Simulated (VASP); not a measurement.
These are PBE GGA, VASP's PBE PAW potentials (set 64) (plane waves; VASP) values and carry that method's errors.

VASP input:

**INCAR**
```
LCHARG = .FALSE.
PREC = Accurate
NELM = 100
SYSTEM = HfSi2
LREAL = .FALSE.   ! projection in real space or not
LASPH = .TRUE.
ISMEAR = -1   ! Fermi-Dirac
ALGO = Normal   ! blocked Davidson
ISIF = 2   ! forces and stress, cell fixed
LWAVE = .FALSE.
SIGMA = 0.1
GGA = PE   ! PBE
EDIFF = 1E-6   ! SCF stop (eV)
LMAXMIX = 6   ! l cut-off of mixed one-centre charges
ENCUT = 600   ! plane-wave cut-off (eV)
```

### POSCAR
```
HfSi2
1
    1.8390710000    -7.3586900000     0.0000000000
    1.8390710000     7.3586900000     0.0000000000
    0.0000000000     0.0000000000     3.6799880000
Hf Si
2 4
Direct
  0.8942600000   0.1057400000   0.2500000000
  0.1057400000   0.8942600000   0.7500000000
  0.2502100000   0.7497900000   0.2500000000
  0.7497900000   0.2502100000   0.7500000000
  0.4471700000   0.5528300000   0.7500000000
  0.5528300000   0.4471700000   0.2500000000
```

KPOINTS:
```
Regular mesh
0
G
 6 6 6
```

POTCAR, in this order: Hf_pv Si (PBE.64 set). Program: vasp_std.

Problem. What will the output report for the number of irreducible k-points (NKPTS), largest plane-wave count, number of space-group operations, FFT grid (NGX, NGY, NGZ)?

Solution. 
```json
{
 "number of irreducible k-points (NKPTS)": "52",
 "largest_plane_wave_count": "3352",
 "number_of_space_group_operations": "8",
 "FFT grid (NGX, NGY, NGZ)": "64 × 64 × 30"
}
```

The structure comes from a computed database's HfSi2 entry; how it stands against other phases isn't given here. The cell was not relaxed at this level. The run is one of a series of settings (ENCUT = 600 against the base run), some of them coarse on purpose.
